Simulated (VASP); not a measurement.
```yaml
crystal:
  lattice:
    - [0.00000, 3.24969, 3.14889]
    - [3.23232, 0.00000, 3.14889]
    - [3.23232, 3.24969, 0.00000]
  atoms:
    - { symbol: Sn, position: [0.00000, 0.00000, 0.00000] }
    - { symbol: Te, position: [0.48775, 0.51225, 0.51225] }
```

The base run (VASP): PBE GGA, plane waves, VASP's PBE PAW potentials (set 64). Run with 400 eV cut-off, 7×7×7 Γ-centred mesh, Gaussian smearing of 0.050 eV, potentials Sn_d Te.

One setting is varied; ΔE counts from the base run. The base run took about 20 core-seconds. Times come from single runs on busy shared machines, so they are rough: good to a factor of about 2.

Pressures at a finite cut-off, here 400 eV, hold a Pulay part, which wasn't tested here.

| setting | cost over the base run | electronic steps | ΔE (meV/atom) | pressure (GPa) |
|---|---|---|---|---|
| KPOINTS 2×2×2 Monkhorst-Pack mesh | about 1/6 | 12 | -297.3 | -1.61 |
| KPOINTS 4×4×4 Monkhorst-Pack mesh | within a factor of 2 | 12 | -0.8 | 0.07 |
| base run | reference | 12 | 0.0 | -0.13 |
| KPOINTS 6×6×6 Monkhorst-Pack mesh | within a factor of 2 | 12 | 1.5 | -0.09 |
| KPOINTS 9×9×9 Monkhorst-Pack mesh | within a factor of 2 | 12 | 0.9 | -0.10 |

Left out are runs that failed, have no time on record or changed the cell.

The compound is SnTe in the rock salt structure, which distorts at low temperature. The cell was not relaxed at this level, it is distorted from the ideal structure.
